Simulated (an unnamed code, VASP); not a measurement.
# Al (100): VASP beside the unnamed code, part 2 of 2

Wanted: the spread between two codes on one cell, functional and k mesh. Of the first pair: The structure shown is the start of the unnamed-code relaxation below; VASP solves that cell, so the two are compared at the walk's first step.

VASP 6.6.1 and the unnamed code.

So far: Set-up; the unnamed code: relaxation, r2SCAN; VASP: single point, r2SCAN, start cell, pair 1.

## 3. VASP: single point, r2SCAN, start cell, pair 1 (continued)

Level of this step: r2SCAN; plane waves and PAW (Al) (VASP).

Numbers of over 12 decimals in the logs are rounded to 6 here.

From OUTCAR (step 3):

```text
ion  position               nearest neighbor table
   1  0.500  0.500  0.374-   2 2.86   2 2.86   2 2.86   2 2.86
   2  1.000  1.000  0.458-   1 2.86   1 2.86   1 2.86   1 2.86   3 2.86   3 2.86   3 2.86   3 2.86

  LATTYP: Found a simple tetragonal cell.
 ALAT       =     2.8637824638
 C/A-ratio  =     8.4067139541

 Subroutine GETGRP returns: Found 16 space group operations
 (whereof  8 operations were pure point group operations)

The static configuration has the point symmetry C_4v.
 The point group associated with its full space group is D_4h.

 Found     21 irreducible k-points:

   k-points           NKPTS =     21   k-points in BZ     NKDIM =     21   number of bands    NBANDS=     12

   dimension x,y,z NGX =    20 NGY =   20 NGZ =  168
   dimension x,y,z NGXF=    40 NGYF=   40 NGZF=  336

   ENCUT  =  440.0 eV  32.34 Ry    5.69 a.u.   4.90  4.90 41.18*2*pi/ulx,y,z

   NELECT =      12.0000    total number of electrons

 k-points in reciprocal lattice and weights: Automatic mesh
   0.00000000  0.00000000  0.00000000       0.010
   0.10000000  0.00000000  0.00000000       0.040
   0.20000000  0.00000000  0.00000000       0.040
   0.30000000  0.00000000  0.00000000       0.040
   0.40000000  0.00000000  0.00000000       0.040
   0.50000000  0.00000000  0.00000000       0.020
   0.10000000  0.10000000  0.00000000       0.040
   0.20000000  0.10000000  0.00000000       0.080
   0.30000000  0.10000000  0.00000000       0.080
[...]
0.50000000  0.40000000  0.00000000       0.040
   0.50000000  0.50000000  0.00000000       0.010

 dipolmoment           0.000000      0.000000     -0.000000 electrons x Angstroem

 average (electrostatic) potential at core
       1 -83.7409       2 -83.8961       3 -83.8961       4 -83.7409

 E-fermi :  -0.2003

 k-point     1 :       0.0000    0.0000    0.0000
  band No.  band energies     occupation
      1     -11.5364      2.00000
      2     -10.0174      2.00000
      3      -7.7387      2.00000
      4      -4.7230      2.00000
      5      -2.3122      2.00000
      6       1.4127      0.00000
      7       3.6250      0.00000
      8       4.4803      0.00000
      9       4.5513      0.00000
     10       5.6988      0.00000
    ...

 k-point     2 :       0.1000    0.0000    0.0000
  band No.  band energies     occupation
      1     -11.3450      2.00000
      2      -9.8274      2.00000
      3      -7.5506      2.00000
      4      -4.5359      2.00000
      5      -2.1329      2.00000
      6       1.5675      0.00000
      7       3.1579      0.00000
      8       3.7935      0.00000
      9       4.5125      0.00000
     10       4.6663      0.00000
    ...

 k-point     3 :       0.2000    0.0000    0.0000
  band No.  band energies     occupation
      1     -10.7723      2.00000
      2      -9.2589      2.00000
      3      -6.9876      2.00000
      4      -3.9782      2.00000
      5      -1.5978      2.00000
      6       0.1970      0.03693
      7       1.6589      0.00000
      8       2.1950      0.00000
      9       3.8731      0.00000
     10       4.3738      0.00000
    ...

  Total       -3.4205285     -3.4205285      0.2553881      0.0000000      0.0000000      0.0000000
  in kB      -27.7560363    -27.7560363      2.0723589      0.0000000      0.0000000      0.0000000
  external PRESSURE =     -17.8132379 kB  Pullay stress =       0.0000000 kB

  energy-cutoff  :      440.00
  volume of cell :      197.45
      direct lattice vectors                 reciprocal lattice vectors
     2.863782464  0.000000000  0.000000000     0.349188534  0.000000000  0.000000000
     0.000000000  2.863782464  0.000000000     0.000000000  0.349188534  0.000000000
     0.000000000  0.000000000 24.075000000     0.000000000  0.000000000  0.041536864

 POSITION                                       TOTAL-FORCE (eV/Angst)
 -----------------------------------------------------------------------------------
      1.43189      1.43189      9.00000         0.000000     -0.000000      0.005791
      2.86378      2.86378     11.02500         0.000000      0.000000     -0.146720
      1.43189      1.43189     13.05000         0.000000     -0.000000      0.146720
      2.86378      2.86378     15.07500         0.000000      0.000000     -0.005791
 -----------------------------------------------------------------------------------
    total drift:                               -0.000021     -0.000021      0.000011

  FREE ENERGIE OF THE ION-ELECTRON SYSTEM (eV)
  ---------------------------------------------------
  free  energy   TOTEN  =       -25.7802119018 eV

  energy  without entropy=      -25.7136771934  energy(sigma->0) =      -25.74694455

 vacuum level on the upper side and lower side of the slab         4.222         4.222

 total charge
# of ion       s       p       d       tot
------------------------------------------
    1        0.462   0.310   0.000   0.772
    2        0.417   0.351   0.000   0.768
    3        0.417   0.351   0.000   0.768
    4        0.462   0.310   0.000   0.772
--------------------------------------------------
tot          1.760   1.321   0.000   3.081

[... 3 further parts left out ...]
```

## 4. Side by side

Known differences besides the potentials themselves: VASP keeps PBE cores, the unnamed code makes them for the functional; the cutoff is 500 eV in the unnamed code and 440 eV in VASP. Total energies have different zeros and are not compared.

Forces (eV/Å; atoms numbered as in POSCAR):

```tsv
atom	unnamed code x, y, z	VASP x, y, z
Al1	0.000, 0.000, -0.006	0.000, 0.000, 0.006
Al2	0.000, 0.000, -0.149	0.000, 0.000, -0.147
Al3	0.000, 0.000, 0.149	0.000, 0.000, 0.147
Al4	0.000, 0.000, 0.006	0.000, 0.000, -0.006
```

The forces differ by 4.8 meV/Å r.m.s., which is 7.9 % of the r.m.s. force of 0.060 eV/Å (both taken over all components). Where the cell holds vacuum, a pressure given here is an average over it and none of the material.

## 5. The unnamed code: relaxation, r2SCAN

This run makes the geometry at which the two programs are then compared.

The structure compared here is the end of the unnamed-code relaxation.

This is the run of step 2 again, met here at its other cell.

## 6. VASP: single point, r2SCAN, relaxed atoms in a fixed cell, pair 2

The same cell, functional, mesh and smearing now go to VASP, with its own data sets.

INCAR reads:

```
SYSTEM = Al
PREC = Accurate
ENCUT = 440
EDIFF = 1E-06
NELM = 120
ISMEAR = -1
SIGMA = 0.1
LREAL = .FALSE.
ALGO = Normal
METAGGA = R2SCAN
LASPH = .TRUE.
NBANDS = 12
LORBIT = 11
LWAVE = .FALSE.
LCHARG = .FALSE.
ISIF = 2
LDIPOL = .TRUE.
IDIPOL = 3
DIPOL = 0.5 0.5 0.501
LVHAR = .TRUE.
GGA_COMPAT = .FALSE.
NELMDL = -8
LMIXTAU = .TRUE.
```

POSCAR reads:

```
Al
1.0
    2.8637824638      0.0000000000      0.0000000000
    0.0000000000      2.8637824638      0.0000000000
    0.0000000000      0.0000000000     24.0750000000
Al
4
Direct
    0.5000000000      0.5000000000      0.3738317757
    0.0000000000      0.0000000000      0.4579439252
    0.5000000000      0.5000000000      0.5438890742
    0.0000000000      0.0000000000      0.6278650812
```

KPOINTS reads:

```
Automatic mesh
0
Gamma
10 10 1
0 0 0
```

Potentials, in the order of the species: Al (PBE family, release 64).

On the command line:

```bash
$ mpirun -np 1 vasp_std
```

Output:

```text
[banner, memory and clock lines left out]
running    1 mpi-ranks, on    1 nodes
[...]
[... a notice as in an earlier step ...]

 LDA part: xc-table for (None), standard interpolation
 POSCAR, INCAR and KPOINTS ok, starting setup
[...]
entering main loop
       N       E                     dE             d eps       ncg     rms          rms(c)
DAV:   1     0.148888509681E+02    0.14889E+02   -0.34800E+03   504   0.610E+02
DAV:   2    -0.253813852526E+02   -0.40270E+02   -0.37529E+02   744   0.100E+02
DAV:   3    -0.271161483418E+02   -0.17348E+01   -0.16709E+01   672   0.205E+01
DAV:   4    -0.271623293393E+02   -0.46181E-01   -0.46130E-01   692   0.449E+00
[...]
DAV:  47    -0.257832278035E+02   -0.82448E-05   -0.91570E-07   500   0.852E-03    0.419E-04
DAV:  48    -0.257832304987E+02   -0.26952E-05   -0.50400E-07   496   0.686E-03    0.257E-04
DAV:  49    -0.257832306789E+02   -0.18020E-06   -0.16719E-07   416   0.430E-03
   1 F= -.25783231E+02 E0= -.25750569E+02  d E =-.653234E-01
```

OUTCAR, selected parts (step 6):

```text
  Total       -3.4897369     -3.4897369     -0.0816394      0.0000000      0.0000000      0.0000000
  in kB      -28.3176314    -28.3176314     -0.6624664      0.0000000      0.0000000      0.0000000
  external PRESSURE =     -19.0992431 kB  Pullay stress =       0.0000000 kB

 POSITION                                       TOTAL-FORCE (eV/Angst)
 -----------------------------------------------------------------------------------
      1.43189      1.43189      9.00000         0.000000      0.000000      0.022854
      0.00000      0.00000     11.02500        -0.000000      0.000000     -0.020233
      1.43189      1.43189     13.09413         0.000000     -0.000000      0.009515
      0.00000      0.00000     15.11585        -0.000000     -0.000000     -0.012137
 -----------------------------------------------------------------------------------
    total drift:                               -0.000000      0.000000     -0.000147

  FREE ENERGIE OF THE ION-ELECTRON SYSTEM (eV)
  ---------------------------------------------------
  free  energy   TOTEN  =       -25.7832306789 eV

  energy  without entropy=      -25.7179072565  energy(sigma->0) =      -25.75056897

[... 2 parts as in an earlier step ...]

[... 1 further part left out ...]
[key lines of the parts left out:]
E-fermi :  -0.1933
```

## 7. Comparison

Both answers:

```tsv
quantity	unnamed code	VASP	difference
work function, lower of the two faces (eV)	4.40	4.41	-0.01
work function, higher of the two faces (eV)	4.40	4.41	-0.01
```

The largest component of a force difference here is 12 meV/Å. Where the cell holds vacuum, a pressure given here is an average over it and none of the material.

## 8. Summary of results

```json
{
  "r.m.s. force difference (single point, r2SCAN, start cell, pair 1)": "4.8 meV/Å",
  "difference in work function, higher of the two faces (single point, r2SCAN, relaxed atoms in a fixed cell, pair 2)": "-0.0084 eV"
}
```

What this shows: The r.m.s. force difference is 4.8 meV/Å (single point, r2SCAN, start cell, pair 1), within the 12 meV/Å picked in this series as the mark of a large difference. How closely two codes agree says nothing of how well the functional describes the real material.

[Lines on the potential files, build, host, timing and source positions are cut from VASP's logs without a mark.]

[Logs are printed without paths, hosts, clocks, repeated set-up lines and the standing remarks that a program may print on its own settings, such as how far it seeks lower states.]

[Hosts, paths, dates, database ids (printed as entryN), source tags and the programs' standing remarks are cut or masked in the printed files.]

[VASP runs that did not converge can be left out without a line of their own.]
